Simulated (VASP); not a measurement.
```yaml
crystal:
  lattice:
    - [-0.02721, 2.72052, 2.72052]
    - [2.72052, -0.02721, 2.72052]
    - [2.69332, 2.69332, 0.00000]
  atoms:
    - { symbol: Zn, position: [0.00000, 0.00000, 0.00000] }
    - { symbol: S, position: [0.25000, 0.25000, 0.25000] }
```

Computed with PBE GGA, VASP's PBE PAW potentials (set 64) (plane waves; VASP). Run with 480 eV cut-off, 8×8×8 Γ-centred mesh, Gaussian smearing of 0.050 eV, potentials Zn S.

**Question.** Give the stress tensor in GPa (positive for a compressed cell).

**Answer.** 
```
0.26  1.29  0.00
1.29  0.26  0.00
0.00  0.00  0.24
```
The pressure is its mean diagonal, 0.25 GPa.

The compound is ZnS in the zinc blende structure. This cell was strained or had an atom moved on purpose.
